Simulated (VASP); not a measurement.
Output of a VASP run:

File OSZICAR:
```
       N       E                     dE             d eps       ncg     rms          rms(c)
DAV:   1     0.882486127202E+02    0.88249E+02   -0.75214E+03  1888   0.135E+03
DAV:   2     0.655141771177E+00   -0.87593E+02   -0.82311E+02  1881   0.303E+02
DAV:   3    -0.370119411874E+01   -0.43563E+01   -0.43263E+01  3535   0.580E+01
DAV:   4    -0.373942381927E+01   -0.38230E-01   -0.38217E-01  2095   0.544E+00
DAV:   5    -0.373979204629E+01   -0.36823E-03   -0.36838E-03  2533   0.420E-01    0.355E+00
DAV:   6    -0.341223170995E+01    0.32756E+00   -0.92977E-01  2121   0.122E+01    0.250E+00
DAV:   7    -0.339300929677E+01    0.19222E-01   -0.50484E-02  2145   0.201E+00    0.147E+00
DAV:   8    -0.338706994331E+01    0.59394E-02   -0.47137E-03  2103   0.918E-01    0.685E-02
DAV:   9    -0.338705159246E+01    0.18351E-04   -0.17150E-04  2224   0.154E-01    0.238E-02
DAV:  10    -0.338705279810E+01   -0.12056E-05   -0.21412E-05  2095   0.582E-02    0.927E-03
DAV:  11    -0.338705278475E+01    0.13351E-07   -0.11225E-06  2390   0.106E-02    0.826E-04
DAV:  12    -0.338705260876E+01    0.17599E-06   -0.29117E-08  1149   0.188E-03    0.115E-03
DAV:  13    -0.338705263088E+01   -0.22118E-07   -0.53829E-09  1053   0.849E-04
   1 F= -.33870526E+01 E0= -.33870526E+01  d E =0.000000E+00
```

### OUTCAR
```
------------------------ aborting loop because EDIFF is reached ----------------------------------------
  FORCE on cell =-STRESS in cart. coord.  units (eV):
  Direction    XX          YY          ZZ          XY          YZ          ZX
  --------------------------------------------------------------------------------------
  Total        0.0553778      0.0553778      0.0553778      0.0000000     -0.0000000      0.0000000
  in kB        2.5778854      2.5778854      2.5778854      0.0000000     -0.0000000      0.0000000
  external PRESSURE =       2.5778854 kB  Pullay stress =       0.0000000 kB
  volume of cell :       34.42
      direct lattice vectors                 reciprocal lattice vectors
     3.252826683  0.000000000  0.000000000     0.307424925  0.000000000  0.000000000
     0.000000000  3.252826683  0.000000000     0.000000000  0.307424925  0.000000000
     0.000000000  0.000000000  3.252826683     0.000000000  0.000000000  0.307424925
  FREE ENERGIE OF THE ION-ELECTRON SYSTEM (eV)
  ---------------------------------------------------
  free  energy   TOTEN  =        -3.3870526309 eV

  energy  without entropy=       -3.3870526309  energy(sigma->0) =       -3.38705263

 total charge

# of ion       s       p       d       tot
------------------------------------------
    1        2.025   0.064   0.000   2.090
    2        0.893   0.372   9.259  10.524
--------------------------------------------------
tot          2.918   0.437   9.259  12.614
```
(Selected blocks of OUTCAR.)

### POSCAR
```
LiHg
1
    3.2528266832     0.0000000000     0.0000000000
    0.0000000000     3.2528266832     0.0000000000
    0.0000000000     0.0000000000     3.2528266832
Li Hg
1 1
Direct
  0.5000000000   0.5000000000   0.5000000000
  0.0000000000   0.0000000000   0.0000000000
```

Question: Write an INCAR and KPOINTS that could have produced this output.

Answer: One answer among several that fit: the input of the run itself, PBEsol GGA, plane waves, VASP's PBE PAW potentials (set 64).

**KPOINTS**
```
Regular mesh
0
gamma
  13 13 13
0 0 0
```

**INCAR**
```
SYSTEM = LiHg
PREC = Accurate
ENCUT = 520
EDIFF = 1E-7
NELM = 100
ALGO = Normal
LREAL = .FALSE.
LASPH = .TRUE.
ISMEAR = -5
GGA = PS
LMAXMIX = 6
LWAVE = .FALSE.
LCHARG = .TRUE.
LORBIT = 11
NEDOS = 601
ISIF = 2
```

POTCAR, in this order: Li_sv Hg (PBE.64 set). Program: vasp_std.

For a metal the tetrahedron method with Blöchl corrections gives inexact stress and forces.

The structure comes from a computed database's LiHg entry (Pm-3m); how it stands against other phases isn't given here. It was relaxed first. The electron count is odd and the run is not spin-polarised, which forces a metal.
